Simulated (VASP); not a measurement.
OSZICAR of a VASP run on CuAu (L1_0):

OSZICAR:
```
       N       E                     dE             d eps       ncg     rms          rms(c)
DAV:   1     0.115136637863E+03    0.11514E+03   -0.97962E+03  7692   0.173E+03
DAV:   2    -0.429502662287E+01   -0.11943E+03   -0.11349E+03  7504   0.299E+02
DAV:   3    -0.798887296666E+01   -0.36938E+01   -0.36528E+01  9247   0.630E+01
DAV:   4    -0.802715021416E+01   -0.38277E-01   -0.38268E-01  8220   0.551E+00
DAV:   5    -0.802834613968E+01   -0.11959E-02   -0.11959E-02 11213   0.108E+00    0.116E+01
DAV:   6    -0.752757847112E+01    0.50077E+00   -0.84338E+00  7489   0.854E+01    0.555E+00
DAV:   7    -0.711475840886E+01    0.41282E+00   -0.31985E+00  9228   0.913E+01    0.585E+00
DAV:   8    -0.705798914214E+01    0.56769E-01   -0.25017E-01 10162   0.132E+01    0.287E+00
DAV:   9    -0.705058174548E+01    0.74074E-02   -0.28760E-02 11305   0.425E+00    0.243E-01
DAV:  10    -0.704983072621E+01    0.75102E-03   -0.59408E-03 10763   0.121E+00    0.125E-01
DAV:  11    -0.704980605501E+01    0.24671E-04   -0.25301E-04 11228   0.427E-01    0.396E-02
DAV:  12    -0.704979744365E+01    0.86114E-05   -0.31458E-05 11154   0.195E-01    0.388E-03
DAV:  13    -0.704979698275E+01    0.46090E-06   -0.93263E-07  5229   0.946E-03
   1 F= -.70497970E+01 E0= -.70496654E+01  d E =-.394884E-03
```

Problem. Which electronic solver shows in the log?

Solution. It is blocked Davidson (ALGO = Normal, or the opening steps of other solvers). The INCAR had ALGO = Normal.

Problem. Can the final energy be trusted as converged?

Solution. Only as far as the electronic loop goes: it met its threshold, but that doesn't show convergence with the grids, which PREC = Low makes coarse. VASP also warned of charge mixing at step 5 ("BRMIX: very serious problems", not shown in the log above), so the energy should be compared with a run at a finer PREC. It stopped with EDIFF = 1E-6, NELM = 100 (PBE GGA, plane waves, VASP's PBE PAW potentials (set 64)).

The compound is CuAu in the L1_0 structure. The cell was not relaxed at this level, atoms are displaced from their ideal sites. The run is one of a series of settings (PREC = Low against the base run), some of them coarse on purpose.
